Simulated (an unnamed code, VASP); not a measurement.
# Te2Mo (zigzag MoTe2 ribbon N=5 bare edges): VASP beside the unnamed code, part 2 of 3

One calculation is typed for both programs; each brings its own data sets. How far apart do they land? Of the first pair: The structure shown is the start of the unnamed-code relaxation below; VASP solves that cell, so the two are compared at the walk's first step.

VASP 6.6.1 and the unnamed code.

So far: The structure; the unnamed code: relaxation, PBE.

## (3) VASP: single point, PBE, start cell, pair 1

Level of this step: PBE, spin-polarised from a ferrimagnetic start; plane waves and PAW (Mo_sv, Te) (VASP).

The same cell, functional, mesh and smearing now go to VASP, with its own data sets.

Lines of VASP's logs that name or quote its potential files are left out.

INCAR

```
SYSTEM = Te2Mo
PREC = Accurate
ENCUT = 400
EDIFF = 1E-06
NELM = 200
ISMEAR = -1
SIGMA = 0.05
LREAL = .FALSE.
ALGO = Normal
GGA = PE
NBANDS = 89
ISPIN = 2
MAGMOM = 0.95 -0.01 0.11 -0.03 -0.03 0.01 0.01 -0.02 -0.02 -0.02 -0.02 -0 -0 -0.19 -0.19
LASPH = .TRUE.
LMAXMIX = 4
LORBIT = 11
LWAVE = .FALSE.
LCHARG = .FALSE.
ISIF = 2
GGA_COMPAT = .FALSE.
KPAR = 4
```

POSCAR

```
Te2Mo
1.0
   20.3220000000      0.0000000000      0.0000000000
    0.0000000000     10.6200000000      0.0000000000
    0.0000000000      0.0000000000      3.5500000000
Mo Te
5 10
Direct
    0.1722271430      0.5000000000      0.0000000000
    0.4747948037      0.5000000000      0.0000000000
    0.7773625135      0.5000000000      0.0000000000
    0.3235109733      0.5000000000      0.5000000000
    0.6260786832      0.5000000000      0.5000000000
    0.3739389332      0.6704331450      0.0000000000
    0.3739389332      0.3295668550      0.0000000000
    0.6765065938      0.6704331450      0.0000000000
    0.6765065938      0.3295668550      0.0000000000
    0.2226551028      0.6704331450      0.5000000000
    0.2226551028      0.3295668550      0.5000000000
    0.5252227635      0.6704331450      0.5000000000
    0.5252227635      0.3295668550      0.5000000000
    0.8277904242      0.6704331450      0.5000000000
    0.8277904242      0.3295668550      0.5000000000
```

KPOINTS

```
Automatic mesh
0
Gamma
1 1 23
0 0 0
```

The projector-augmented-wave data sets are Mo_sv and Te (PBE family, release 64).

Run with:

```console
$ mpirun -np 4 vasp_std
```

Numbers of over 12 decimals in the logs are rounded to 6 here.

The log of the run:

```text
[banner, memory and clock lines left out]
running    4 mpi-ranks, on    1 nodes
 distrk:  each k-point on    1 cores,    4 groups
 distr:  one band on    1 cores,    1 groups

 POSCAR found type information on POSCAR MoTe
 POSCAR found :  2 types and      15 ions
 LDA part: xc-table for (Slater+PW92), standard interpolation
 POSCAR, INCAR and KPOINTS ok, starting setup
 FFT: planning ... GRIDC
 FFT: planning ... GRID_SOFT
 FFT: planning ... GRID
 WAVECAR not read
 entering main loop
       N       E                     dE             d eps       ncg     rms          rms(c)
DAV:   1     0.770465582365E+03    0.77047E+03   -0.56526E+04  5408   0.969E+02
DAV:   2    -0.269127894251E+02   -0.79738E+03   -0.76683E+03  5362   0.235E+02
DAV:   3    -0.880374587480E+02   -0.61125E+02   -0.59297E+02  5208   0.558E+01
DAV:   4    -0.904727560388E+02   -0.24353E+01   -0.24052E+01  5752   0.106E+01
DAV:   5    -0.905242842230E+02   -0.51528E-01   -0.51441E-01  5440   0.178E+00    0.313E+01
DAV:   6    -0.945722626081E+02   -0.40480E+01   -0.31781E+01  4728   0.181E+01    0.246E+01
DAV:   7    -0.986078744430E+02   -0.40356E+01   -0.41663E+01  5139   0.260E+01    0.235E+01
DAV:   8    -0.907351870707E+02    0.78727E+01   -0.63383E+01  4782   0.184E+01    0.155E+01
DAV:   9    -0.871423005730E+02    0.35929E+01   -0.93853E+00  4715   0.111E+01    0.828E+00
DAV:  10    -0.861721617993E+02    0.97014E+00   -0.34064E+00  4738   0.608E+00    0.526E+00
DAV:  11    -0.860717224513E+02    0.10044E+00   -0.36660E-01  4758   0.172E+00    0.419E+00
DAV:  12    -0.860744872660E+02   -0.27648E-02   -0.31840E-02  5191   0.669E-01    0.385E+00
DAV:  13    -0.861245060170E+02   -0.50019E-01   -0.83938E-02  5004   0.107E+00    0.274E+00
DAV:  14    -0.861465297900E+02   -0.22024E-01   -0.19995E-01  4926   0.154E+00    0.142E+00
[...]
DAV:  49    -0.861435501663E+02    0.33779E-04   -0.68319E-05  4331   0.284E-02    0.103E-02
DAV:  50    -0.861435526608E+02   -0.24945E-05   -0.16903E-05  4684   0.110E-02    0.174E-02
DAV:  51    -0.861435540237E+02   -0.13629E-05   -0.86281E-06  4033   0.878E-03    0.183E-02
DAV:  52    -0.861435576212E+02   -0.35975E-05   -0.27156E-06  3896   0.515E-03    0.835E-03
DAV:  53    -0.861435599207E+02   -0.22996E-05   -0.19522E-06  3846   0.428E-03    0.431E-03
DAV:  54    -0.861435609932E+02   -0.10725E-05   -0.64879E-07  2971   0.250E-03    0.371E-03
DAV:  55    -0.861435626768E+02   -0.16836E-05   -0.56499E-07  3200   0.171E-03    0.273E-03
DAV:  56    -0.861435627302E+02   -0.53429E-07   -0.14496E-07  2904   0.118E-03
   1 F= -.86143563E+02 E0= -.86101176E+02  d E =-.847744E-01  mag=     0.0003
```

Parts of OUTCAR (step 3):

```text
ion  position               nearest neighbor table
   1  0.172  0.500  0.000-  10 2.73  11 2.73  10 2.73  11 2.73
   2  0.475  0.500  0.000-   6 2.73   7 2.73  12 2.73  13 2.73  12 2.73  13 2.73
   3  0.777  0.500  0.000-  14 2.73  15 2.73  14 2.73  15 2.73   8 2.73   9 2.73
   4  0.324  0.500  0.500-  10 2.73  11 2.73   6 2.73   7 2.73   6 2.73   7 2.73
   5  0.626  0.500  0.500-   8 2.73   9 2.73   8 2.73   9 2.73  12 2.73  13 2.73
   6  0.374  0.670  0.000-   2 2.73   4 2.73   4 2.73  12 3.55  12 3.55  10 3.55  10 3.55   7 3.62

  LATTYP: Found a simple orthorhombic cell.
 ALAT       =     3.5500000000
 B/A-ratio  =     2.9915492958
 C/A-ratio  =     5.7245070423

 Subroutine GETGRP returns: Found  4 space group operations
 (whereof  4 operations were pure point group operations)

The static configuration has the point symmetry C_2v.

 Found     12 irreducible k-points:

   k-points           NKPTS =     12   k-points in BZ     NKDIM =     12   number of bands    NBANDS=     89

   dimension x,y,z NGX =   140 NGY =   70 NGZ =   24
   dimension x,y,z NGXF=   280 NGYF=  140 NGZF=   48

   ENCUT  =  400.0 eV  29.40 Ry    5.42 a.u.  33.14 17.32  5.79*2*pi/ulx,y,z

   NELECT =     130.0000    total number of electrons

 k-points in reciprocal lattice and weights: Automatic mesh
   0.00000000  0.00000000  0.00000000       0.043
   0.00000000  0.00000000  0.04347826       0.087
   0.00000000  0.00000000  0.08695652       0.087
   0.00000000  0.00000000  0.13043478       0.087
   0.00000000  0.00000000  0.17391304       0.087
   0.00000000  0.00000000  0.21739130       0.087
   0.00000000  0.00000000  0.26086957       0.087
   0.00000000  0.00000000  0.30434783       0.087
   0.00000000  0.00000000  0.34782609       0.087
   0.00000000  0.00000000  0.39130435       0.087
   0.00000000  0.00000000  0.43478261       0.087
   0.00000000  0.00000000  0.47826087       0.087

 average (electrostatic) potential at core
       1 -80.0599       2 -80.0209       3 -79.9625       4 -80.0835       5 -79.8598
       6 -92.7721       7 -92.7721       8 -92.5919       9 -92.5919      10 -92.8420
      11 -92.8420      12 -92.6625      13 -92.6625      14 -92.1910      15 -92.1910

 E-fermi :   1.7695

 spin component 1
 k-point     1 :       0.0000    0.0000    0.0000
  band No.  band energies     occupation
    ...
     61       0.9144      1.00000
     62       1.0491      1.00000
     63       1.0567      1.00000
     64       1.4337      0.99879
     65       1.5163      0.99371
     66       1.8365      0.20731
     67       1.8542      0.15523
     68       2.8198      0.00000
     69       2.8870      0.00000
     70       3.0810      0.00000
    ...

 k-point     2 :       0.0000    0.0000    0.0435
  band No.  band energies     occupation
    ...
     61       0.9987      1.00000
     62       1.0333      1.00000
     63       1.0582      1.00000
     64       1.4086      0.99927
     65       1.5698      0.98188
     66       1.8352      0.21173
     67       1.8374      0.20443
     68       2.8141      0.00000
     69       2.8845      0.00000
     70       3.0757      0.00000
    ...

 k-point     3 :       0.0000    0.0000    0.0870
  band No.  band energies     occupation
    ...
     61       0.9763      1.00000
     62       1.0375      1.00000
     63       1.0799      1.00000
     64       1.3647      0.99970
     65       1.7095      0.76845
     66       1.7844      0.42593
     67       1.8344      0.21449
     68       2.8013      0.00000
     69       2.8855      0.00000
     70       3.0167      0.00000
    ...

 k-point     4 :       0.0000    0.0000    0.1304
  band No.  band energies     occupation
    ...
     61       0.9373      1.00000
     62       1.0374      1.00000
     63       1.1029      1.00000
     64       1.3379      0.99982
     65       1.6967      0.81081
     66       1.8452      0.18028
     67       1.8865      0.08773
     68       2.7911      0.00000
     69       2.8933      0.00000
     70       2.9307      0.00000
    ...

 k-point     5 :       0.0000    0.0000    0.1739
  band No.  band energies     occupation
    ...
     61       0.8976      1.00000
     62       1.0170      1.00000
     63       1.1317      1.00000
     64       1.3274      0.99986
     65       1.6045      0.96439
     66       1.8821      0.09509
     67       2.0439      0.00411
     68       2.7843      0.00000
     69       2.8661      0.00000
     70       2.8885      0.00000
    ...

 k-point     6 :       0.0000    0.0000    0.2174
  band No.  band energies     occupation
    ...
     61       0.8274      1.00000
     62       0.9933      1.00000
     63       1.1803      0.99999
     64       1.3337      0.99984
     65       1.5539      0.98677
     66       1.9499      0.02635
     67       2.1338      0.00068
     68       2.7457      0.00000
     69       2.8225      0.00000
     70       2.8773      0.00000
    ...

  Total       -1.7315477     -1.6034233     -4.8955392      0.0000000      0.0000000      0.0000000
  in kB       -3.6209766     -3.3530455    -10.2374500      0.0000000      0.0000000      0.0000000
  external PRESSURE =      -5.7371574 kB  Pullay stress =       0.0000000 kB

  energy-cutoff  :      400.00
  volume of cell :      766.16
      direct lattice vectors                 reciprocal lattice vectors
    20.322000000  0.000000000  0.000000000     0.049207755  0.000000000  0.000000000
     0.000000000 10.620000000  0.000000000     0.000000000  0.094161959  0.000000000
     0.000000000  0.000000000  3.550000000     0.000000000  0.000000000  0.281690141

 POSITION                                       TOTAL-FORCE (eV/Angst)
 -----------------------------------------------------------------------------------
      3.50000      5.31000      0.00000         1.238433      0.000000      0.000000
      9.64878      5.31000      0.00000        -0.154172      0.000000      0.000000
     15.79756      5.31000      0.00000        -0.284131      0.000000      0.000000
      6.57439      5.31000      1.77500         0.143536      0.000000      0.000000
     12.72317      5.31000      1.77500        -0.114004      0.000000      0.000000
      7.59919      7.12000      0.00000         0.014079     -0.000988      0.000000
      7.59919      3.50000      0.00000         0.014079      0.000988     -0.000000
     13.74797      7.12000      0.00000         0.109655      0.150844     -0.000000
     13.74797      3.50000      0.00000         0.109655     -0.150844      0.000000
      4.52480      7.12000      1.77500        -0.689839     -0.273857      0.000000
      4.52480      3.50000      1.77500        -0.689839      0.273857      0.000000
     10.67358      7.12000      1.77500         0.071771      0.033835     -0.000000
     10.67358      3.50000      1.77500         0.071771     -0.033835      0.000000
     16.82236      7.12000      1.77500         0.079504     -0.353182      0.000000
     16.82236      3.50000      1.77500         0.079504      0.353182      0.000000
 -----------------------------------------------------------------------------------
    total drift:                               -0.001513      0.000000      0.000000

  FREE ENERGIE OF THE ION-ELECTRON SYSTEM (eV)
  ---------------------------------------------------
  free  energy   TOTEN  =       -86.1435627302 eV

  energy  without entropy=      -86.0587883366  energy(sigma->0) =      -86.10117553

 total charge
# of ion       s       p       d       tot
------------------------------------------
    1        2.231   6.072   3.955  12.258
    2        2.250   6.142   3.959  12.350
    3        2.263   6.143   3.905  12.311
    4        2.247   6.139   3.966  12.352
    5        2.248   6.140   3.971  12.360
    6        1.384   1.973   0.058   3.415
    7        1.384   1.973   0.058   3.415
    8        1.389   1.958   0.061   3.408
    9        1.389   1.958   0.061   3.408
   10        1.378   1.967   0.058   3.404
   11        1.378   1.967   0.058   3.404
   12        1.383   1.975   0.059   3.417
   13        1.383   1.975   0.059   3.417
   14        1.388   1.947   0.037   3.371
   15        1.388   1.947   0.037   3.371
--------------------------------------------------
tot         25.084  50.277  20.300  95.660

 magnetization (x)
# of ion       s       p       d       tot
------------------------------------------
    1        0.000   0.000   0.000   0.000
    2       -0.000  -0.000  -0.000  -0.000
    3       -0.000   0.000   0.000   0.000
    4        0.000   0.000   0.000   0.000
    5        0.000   0.000   0.000   0.000
    6       -0.000  -0.000   0.000  -0.000
    7       -0.000  -0.000   0.000  -0.000
    8        0.000   0.000   0.000   0.000
    9        0.000   0.000   0.000   0.000
   10       -0.000  -0.000   0.000  -0.000
   11       -0.000  -0.000   0.000  -0.000
   12        0.000   0.000   0.000   0.000
   13        0.000   0.000   0.000   0.000
   14       -0.000   0.000   0.000   0.000
   15       -0.000   0.000   0.000   0.000
--------------------------------------------------
tot          0.000   0.000   0.001   0.001

[... 6 further parts left out ...]
```

The moments of VASP's start collapse, so its state is non-magnetic.

## (4) Side by side

Known differences besides the potentials themselves: VASP starts from the moments at which the unnamed code ended; the data sets hold 230 valence electrons in the unnamed code (on its default PAW (the set named soft_2) files) and 130 in VASP; the cutoff is 420 eV in the unnamed code and 400 eV in VASP. Total energies have different zeros and are not compared.

Forces on 7 of the 15 atoms, those with the largest forces and the largest differences (eV/Å; atoms numbered as in POSCAR):

```tsv
atom	unnamed code x, y, z	VASP x, y, z
Mo1	1.354, 0.000, 0.000	1.238, 0.000, 0.000
Mo3	-0.360, 0.000, 0.000	-0.284, 0.000, 0.000
Mo4	0.315, 0.000, 0.000	0.144, 0.000, 0.000
Te10	-0.804, 0.017, 0.000	-0.690, -0.274, 0.000
Te11	-0.804, -0.017, 0.000	-0.690, 0.274, 0.000
Te14	0.152, -0.411, 0.000	0.080, -0.353, 0.000
Te15	0.152, 0.411, 0.000	0.080, 0.353, 0.000
```

The forces differ by 77 meV/Å r.m.s., which is 29.4 % of the r.m.s. force of 0.263 eV/Å (both taken over all components). At the cell compared the moments add up to 2.55 μB in the unnamed code and 0.00 μB in VASP, so unlike magnetic states are compared.

## (5) Other set-ups

Further runs change the set-up of one program: the unnamed code's method, potentials or start, or VASP's data sets, cutoff or form of LDA. The table gives that difference for each run.

```tsv
run	r.m.s. force difference (meV/Å)
as above	77
VASP with the data sets Mo and Te_sv_GW and a cutoff of 520 eV	22
```

## (6) the unnamed code: relaxation, PBE

This run makes the geometry at which the two programs are then compared. The cell compared in this pair holds 760.31 Å³, against 766.16 Å³ for the pair before.

The structure compared here is the end of the unnamed-code relaxation.

This is the run of step 2 again, met here at its other cell.

(Part 2 of 3 ends here.)

[Lines on the potential files, build, host, timing and source positions are cut from VASP's logs without a mark.]

[Logs are printed without paths, hosts, clocks, repeated set-up lines and the standing remarks that a program may print on its own settings, such as how far it seeks lower states.]

[Hosts, paths, dates, database ids (printed as entryN), source tags and the programs' standing remarks are cut or masked in the printed files.]

[VASP runs that did not converge can be left out without a line of their own.]
